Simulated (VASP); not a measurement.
## Input and output of a VASP PBE single-point calculation on BeSnP2 (strained II-IV-V2 ordering on zincblende lattice)

INCAR

```
LWAVE = .FALSE.
ENCUT = 520
NBANDS = 21
PREC = Accurate
ISMEAR = -1
EDIFF = 1E-7
GGA = PE
IBRION = -1
NSW = 0
LREAL = .FALSE.
LCHARG = .FALSE.
ISIF = 2
NELM = 120
LASPH = .TRUE.
SIGMA = 0.02
```

KPOINTS

```
KPOINTS created by Atomic Simulation Environment
0
Gamma
8 8 8
0 0 0
```

KPOINTS_OPT

```
special points
9
Reciprocal
0.0000000000 0.0000000000 0.0000000000 1
-0.5000000000 -0.5000000000 -0.5000000000 1
-0.5000000000 -0.1872765085 -0.8127234915 1
-0.1872765085 0.1872765085 -0.5000000000 1
0.0000000000 0.0000000000 -0.5000000000 1
0.0000000000 0.3436382543 -0.3436382543 1
-0.3436382543 0.0000000000 -0.6563617457 1
-0.5000000000 0.0000000000 -0.5000000000 1
0.0000000000 0.5000000000 0.5000000000 1
```

POSCAR

```
Be Sn P
 1.0000000000000000
     1.9188530367724510    1.1078503173159056    6.4583561763999997
    -1.9188530367724510    1.1078503173159056    6.4583561763999997
     0.0000000000000000   -2.2157006346318111    6.4583561763999997
 Be  Sn  P
   1   1   2
Cartesian
  1.9188530367724512  1.1078503173159056  6.5967851269222253
  0.0000000000000000  0.0000000000000001  9.5277441889046823
 -0.0000000000000000 -0.0000000000000000  7.0399637463522424
  0.0000000000000001 -0.0000000000000001 17.2002330403208461
```

VASP ran with the recommended PBE PAW datasets (26 valence electrons in the cell).

Command

```
mpirun -np 1 vasp_std
```

OSZICAR

```
N       E                     dE             d eps       ncg     rms          rms(c)
DAV:   1     0.180515662721E+03    0.18052E+03   -0.12215E+04  2783   0.139E+03
DAV:   2     0.186649267949E+01   -0.17865E+03   -0.17065E+03  2789   0.372E+02
DAV:   3    -0.189020649257E+02   -0.20769E+02   -0.20349E+02  3350   0.108E+02
DAV:   4    -0.196588722567E+02   -0.75681E+00   -0.75518E+00  3425   0.213E+01
DAV:   5    -0.196767112033E+02   -0.17839E-01   -0.17837E-01  3661   0.352E+00    0.618E+00
DAV:   6    -0.190228637071E+02    0.65385E+00   -0.98493E-01  4082   0.824E+00    0.404E+00
DAV:   7    -0.189107648343E+02    0.11210E+00   -0.54886E-01  3483   0.386E+00    0.139E+00
DAV:   8    -0.189123316066E+02   -0.15668E-02   -0.75048E-02  3203   0.176E+00    0.567E-01
DAV:   9    -0.189132920277E+02   -0.96042E-03   -0.57299E-03  3372   0.440E-01    0.210E-01
DAV:  10    -0.189135460018E+02   -0.25397E-03   -0.68029E-04  3533   0.146E-01    0.966E-02
DAV:  11    -0.189137225859E+02   -0.17658E-03   -0.24072E-04  3195   0.853E-02    0.315E-02
DAV:  12    -0.189137357185E+02   -0.13133E-04   -0.26206E-05  3534   0.292E-02    0.223E-02
DAV:  13    -0.189137417287E+02   -0.60101E-05   -0.11372E-05  3090   0.172E-02    0.380E-03
DAV:  14    -0.189137419863E+02   -0.25767E-06   -0.85787E-07  3662   0.605E-03    0.279E-03
DAV:  15    -0.189137421252E+02   -0.13883E-06   -0.23216E-07  2963   0.250E-03    0.775E-04
DAV:  16    -0.189137420976E+02    0.27524E-07   -0.17176E-08  1865   0.770E-04
   1 F= -.18913742E+02 E0= -.18913742E+02  d E =-.549919E-07
       N       E                     dE             ncg
DAV:   1     0.287946768227E+04   -0.61176E+04      401
DAV:   2     0.129940168326E+04   -0.15801E+04      388
DAV:   3     0.111099304270E+04   -0.18841E+03      494
DAV:   4     0.110490200490E+04   -0.60910E+01      448
DAV:   5     0.110474373875E+04   -0.15827E+00      536
DAV:   6     0.110473940869E+04   -0.43301E-02      482
DAV:   7     0.110473916305E+04   -0.24564E-03      573
DAV:   8     0.110473916082E+04   -0.22245E-05      477
DAV:   9     0.110473916080E+04   -0.17401E-07      318
```

From OUTCAR

```
k-points           NKPTS =     65   k-points in BZ     NKDIM =     65   number of bands    NBANDS=     21

   NELECT =      26.0000    total number of electrons

   dimension x,y,z NGX =    54 NGY =   54 NGZ =   54
   dimension x,y,z NGXF=   108 NGYF=  108 NGZF=  108

  energy-cutoff  :      520.00
  volume of cell :       82.38
      direct lattice vectors                 reciprocal lattice vectors
     1.918853037  1.107850317  6.458356176     0.260572326  0.150441503  0.051612721
    -1.918853037  1.107850317  6.458356176    -0.260572326  0.150441503  0.051612721
     0.000000000 -2.215700635  6.458356176     0.000000000 -0.300883006  0.051612721

 k-points in reciprocal lattice and weights: KPOINTS created by Atomic Simulation Env
   0.00000000  0.00000000  0.00000000       0.002
   0.12500000  0.00000000  0.00000000       0.012
   0.25000000  0.00000000  0.00000000       0.012
   0.37500000  0.00000000  0.00000000       0.012
   0.50000000  0.00000000  0.00000000       0.006
   0.12500000  0.12500000  0.00000000       0.012
   0.25000000  0.12500000  0.00000000       0.023
   0.37500000  0.12500000  0.00000000       0.023
   ...

 E-fermi :   5.7388

 k-point     1 :       0.0000    0.0000    0.0000
  band No.  band energies     occupation
      1     -16.3166      2.00000
      2     -16.3166      2.00000
      3     -16.2672      2.00000
      4     -16.2159      2.00000
      5     -16.2159      2.00000
      6      -7.3257      2.00000
      7      -4.6552      2.00000
      8      -1.5230      2.00000
      9       4.1476      2.00000
     10       4.1476      2.00000
     11       4.9776      2.00000
     12       5.5134      1.99997
     13       5.5134      1.99997
     14       6.2291      0.00000
     15       8.2927      0.00000
     16       8.6935      0.00000
     17       8.6935      0.00000
     18       9.2753      0.00000
     19      10.2600      0.00000
     20      10.2600      0.00000
     21      12.8969      0.00000

 k-point     2 :       0.1250    0.0000    0.0000
  band No.  band energies     occupation
      1     -16.3201      2.00000
      2     -16.3098      2.00000
      3     -16.2623      2.00000
      4     -16.2195      2.00000
      5     -16.2163      2.00000
      6      -7.1438      2.00000
      7      -4.5643      2.00000
      8      -1.3870      2.00000
      9       2.9748      2.00000
     10       3.9109      2.00000
     11       4.4373      2.00000
     12       4.8193      2.00000
     13       5.1407      2.00000
     14       7.0345      0.00000
     15       8.1578      0.00000
     16       9.1126      0.00000
     17       9.2012      0.00000
     18       9.6659      0.00000
     19      10.5052      0.00000
     20      10.8120      0.00000
     21      13.2737      0.00000

 k-point     3 :       0.2500    0.0000    0.0000
  band No.  band energies     occupation
      1     -16.3291      2.00000
      2     -16.2938      2.00000
      3     -16.2509      2.00000
      4     -16.2276      2.00000
      5     -16.2168      2.00000
      6      -6.6160      2.00000
      7      -4.3458      2.00000
      8      -1.1179      2.00000
      9       1.3920      2.00000
     10       2.9619      2.00000
     11       3.4331      2.00000
     12       4.0221      2.00000
     13       4.5032      2.00000
     14       7.4605      0.00000
     15       8.0577      0.00000
     16       9.2194      0.00000
     17      10.0846      0.00000
     18      10.2643      0.00000
     19      11.7447      0.00000
     20      12.1182      0.00000
     21      12.4695      0.00000

 k-point     4 :       0.3750    0.0000    0.0000
  band No.  band energies     occupation
      1     -16.3387      2.00000
      2     -16.2787      2.00000
      3     -16.2436      2.00000
      4     -16.2310      2.00000
      5     -16.2162      2.00000
      6      -5.8264      2.00000
      7      -4.2289      2.00000
      8      -1.3339      2.00000
      9       0.9181      2.00000
     10       1.7966      2.00000
     11       2.9520      2.00000
     12       3.0384      2.00000
     13       4.0376      2.00000
     14       7.3094      0.00000
     15       8.5021      0.00000
     16       8.9280      0.00000
     17      10.1470      0.00000
     18      10.6187      0.00000
     19      11.4084      0.00000
     20      12.5655      0.00000
     21      13.0187      0.00000

 k-point     5 :       0.5000    0.0000    0.0000
  band No.  band energies     occupation
      1     -16.3428      2.00000
      2     -16.2730      2.00000
      3     -16.2445      2.00000
      4     -16.2283      2.00000
      5     -16.2154      2.00000
      6      -5.2161      2.00000
      7      -4.4240      2.00000
      8      -1.6514      2.00000
      9       1.0683      2.00000
     10       1.8178      2.00000
     11       1.9682      2.00000
     12       2.8914      2.00000
     13       3.8735      2.00000
     14       7.2524      0.00000
     15       8.6779      0.00000
     16       8.7775      0.00000
     17      10.1413      0.00000
     18      10.7596      0.00000
     19      11.0940      0.00000
     20      12.0848      0.00000
     21      13.0201      0.00000

 k-point     6 :       0.1250    0.1250    0.0000
  band No.  band energies     occupation
      1     -16.3201      2.00000
      2     -16.3098      2.00000
      3     -16.2623      2.00000
      4     -16.2195      2.00000
      5     -16.2163      2.00000
      6      -7.1360      2.00000
      7      -4.6009      2.00000
      8      -1.3204      2.00000
      9       3.0134      2.00000
     10       3.8377      2.00000
     11       4.1869      2.00000
     12       4.9405      2.00000
     13       5.2925      2.00000
     14       6.8688      0.00000
     15       8.5053      0.00000
     16       9.0171      0.00000
     17       9.0886      0.00000
     18       9.6147      0.00000
     19      10.5506      0.00000
     20      10.8928      0.00000
     21      13.0645      0.00000

 k-point     7 :       0.2500    0.1250    0.0000
  band No.  band energies     occupation
      1     -16.3245      2.00000
      2     -16.3005      2.00000
      3     -16.2538      2.00000
      4     -16.2252      2.00000
      5     -16.2170      2.00000
      6      -6.7732      2.00000
      7      -4.4672      2.00000
      8      -1.0746      2.00000
      9       1.9027      2.00000
     10       3.0437      2.00000
     11       3.4851      2.00000
     12       4.2159      2.00000
     13       4.7967      2.00000
     14       7.4647      0.00000
     15       8.3971      0.00000
     16       9.2758      0.00000
     17       9.7527      0.00000
     18      10.3154      0.00000
     19      10.5690      0.00000
     20      12.0503      0.00000
     21      12.5987      0.00000

 k-point     8 :       0.3750    0.1250    0.0000
  band No.  band energies     occupation
      1     -16.3310      2.00000
      2     -16.2878      2.00000
      3     -16.2433      2.00000
      4     -16.2314      2.00000
      5     -16.2176      2.00000
      6      -6.0989      2.00000
      7      -4.2769      2.00000
      8      -1.0811      2.00000
      9       1.0958      2.00000
     10       2.0684      2.00000
     11       2.6973      2.00000
     12       3.3389      2.00000
     13       4.0932      2.00000
     14       7.9840      0.00000
     15       8.2134      0.00000
     16       9.6541      0.00000
     17       9.8574      0.00000
     18      10.5286      0.00000
     19      11.4404      0.00000
     20      11.8217      0.00000
     21      12.7069      0.00000

 k-point     9 :       0.5000    0.1250    0.0000
  band No.  band energies     occupation
      1     -16.3364      2.00000
      2     -16.2783      2.00000
      3     -16.2418      2.00000
      4     -16.2299      2.00000
      5     -16.2178      2.00000
      6      -5.2960      2.00000
      7      -4.3242      2.00000
      8      -1.5722      2.00000
      9       1.1298      2.00000
     10       1.5340      2.00000
     11       2.1152      2.00000
     12       2.8255      2.00000
     13       3.5350      2.00000
     14       8.0415      0.00000
     15       8.4229      0.00000
     16       9.3004      0.00000
     17       9.9973      0.00000
     18      10.1051      0.00000
     19      11.5220      0.00000
     20      12.5672      0.00000
     21      13.4842      0.00000

 ...

  Total        0.1216267      0.1216267     -1.1437048      0.0000000     -0.0000000      0.0000000
  in kB        2.3656122      2.3656122    -22.2447993      0.0000000     -0.0000000      0.0000000
  external PRESSURE =      -5.8378583 kB  Pullay stress =       0.0000000 kB

 POSITION                                       TOTAL-FORCE (eV/Angst)
 -----------------------------------------------------------------------------------
      0.00000      0.00000      0.13843         0.000000     -0.000000      0.008781
      0.00000      0.00000      9.52774         0.000000      0.000000     -0.066152
      0.00000      0.00000      7.03996         0.000000     -0.000000     -0.223796
      0.00000      0.00000     17.20023         0.000000      0.000000      0.281167
 -----------------------------------------------------------------------------------
    total drift:                               -0.000000     -0.000000     -0.000402

  FREE ENERGIE OF THE ION-ELECTRON SYSTEM (eV)
  ---------------------------------------------------
  free  energy   TOTEN  =       -18.9137420976 eV

  energy  without entropy=      -18.9137420426  energy(sigma->0) =      -18.91374207
```

```
gap between bands v and c : 0.46 eV
least direct gap          : 0.72 eV
pressure                  : -0.6 GPa
largest force             : 0.28 eV/Å
```

Band v is the last that the valence electrons fill when counted band by band, and c is the next.

The run took about 5.7 min on one core of a shared host (Intel Xeon Platinum 8488C) and held 0.45 GiB at most.
